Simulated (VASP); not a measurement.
OSZICAR of a VASP run on Tl:

File OSZICAR:
```
       N       E                     dE             d eps       ncg     rms          rms(c)
DAV:   1    -0.855249557969E+01   -0.85525E+01   -0.57315E-05   793   0.175E-02    0.449E-03
DAV:   2    -0.855249341655E+01    0.21631E-05   -0.12740E-05   560   0.192E-02    0.175E-03
DAV:   3    -0.855249333309E+01    0.83465E-07   -0.91801E-07   512   0.958E-03    0.970E-04
DAV:   4    -0.855249329876E+01    0.34323E-07   -0.24048E-07   477   0.379E-03
   1 F= -.85524933E+01 E0= -.85521365E+01  d E =-.107036E-02
```

### Question
Which electronic solver shows in the log?

### Answer
It is blocked Davidson (ALGO = Normal, or the opening steps of other solvers). The INCAR had ALGO = Normal.

### Question
Can the final energy be trusted as converged?

### Answer
Self-consistency was reached. It stopped with EDIFF = 1E-6, NELM = 100 (PBE GGA, plane waves, VASP's PBE PAW potentials (set 64)).

The cell is a thin slab with vacuum, built from Tl (hcp): (001) face.
